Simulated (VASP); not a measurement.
Consider the following.

```
MnPd
1.0
    3.00107     0.00000     0.00000
    0.00000     3.00107     0.00000
    0.00000     0.00000     3.34348
Mn Pd
1 1
Direct
  0.00000   0.00000   0.00000
  0.50000   0.50000   0.50000
```

The numbers are results of LDA (Ceperley-Alder, Perdew-Zunger), VASP's LDA PAW potentials (set 64) (plane waves; VASP), not measurements. Numerical set-up: 300 eV cut-off, 9×9×8 Γ-centred mesh, Fermi-Dirac smearing of 0.10 eV, potentials Mn_pv Pd.

The run has a spin-polarised start. It ends ferromagnetic, with 4.4 μB per cell. Other spin orders were not tried in this run.

Q: Give the spin-up energies of bands 4 to 15 at the high-symmetry points, in eV from the Fermi level.

A: 
```
band      Γ      X      M      Z      R      A
----  -----  -----  -----  -----  -----  -----
4     -7.97  -4.96  -5.66  -5.33  -5.67  -4.63
5     -5.31  -4.27  -5.14  -4.82  -5.20  -4.37
6     -5.23  -3.92  -4.58  -4.23  -3.91  -4.37
7     -3.27  -3.47  -4.58  -3.17  -3.86  -3.40
8     -3.27  -2.95  -1.28  -2.81  -2.20  -3.14
9     -2.71  -2.91  -1.23  -2.81  -1.93  -3.14
10    -1.96  -2.51  -1.22  -2.06  -1.35  -1.70
11    -1.37  -2.23  -1.18  -2.06  -1.25  -1.44
12    -0.75  -2.17  -0.32  -1.98  -0.45  -1.26
13    -0.58  -1.71  -0.32  -1.58  -0.45  -1.16
14    -0.58  -0.20   0.50  -1.15  -0.28   6.87
15     5.51   0.15   0.50  -1.11  -0.10   6.87
```

Q: Give the spin-down energies of bands 4 to 15 at the high-symmetry points, in eV from the Fermi level.

A: 
| band | Γ | X | M | Z | R | A |
|---|---|---|---|---|---|---|
| 4 | -7.42 | -4.59 | -5.06 | -5.00 | -5.00 | -4.31 |
| 5 | -4.57 | -3.65 | -4.20 | -3.96 | -4.42 | -4.02 |
| 6 | -4.53 | -3.18 | -3.69 | -3.79 | -3.09 | -4.02 |
| 7 | -2.44 | -3.13 | -3.69 | -2.53 | -2.95 | -1.40 |
| 8 | -2.44 | -2.65 | -0.94 | -2.53 | -1.54 | -1.07 |
| 9 | -1.98 | -1.97 | 0.46 | -1.73 | -0.03 | -0.92 |
| 10 | 0.67 | -0.02 | 1.07 | -0.81 | 0.31 | -0.76 |
| 11 | 1.22 | 0.36 | 1.07 | -0.25 | 0.38 | -0.76 |
| 12 | 2.11 | 0.54 | 1.77 | 1.00 | 1.01 | 2.08 |
| 13 | 2.16 | 0.91 | 2.26 | 1.00 | 2.14 | 2.42 |
| 14 | 2.16 | 1.55 | 2.26 | 1.75 | 2.20 | 8.16 |
| 15 | 6.14 | 2.92 | 2.41 | 2.02 | 2.26 | 8.16 |

It has no gap at this level: it comes out as a metal or semimetal.

The structure comes from a computed database's MnPd entry; how it stands against other phases isn't given here. The cell was not relaxed at this level.
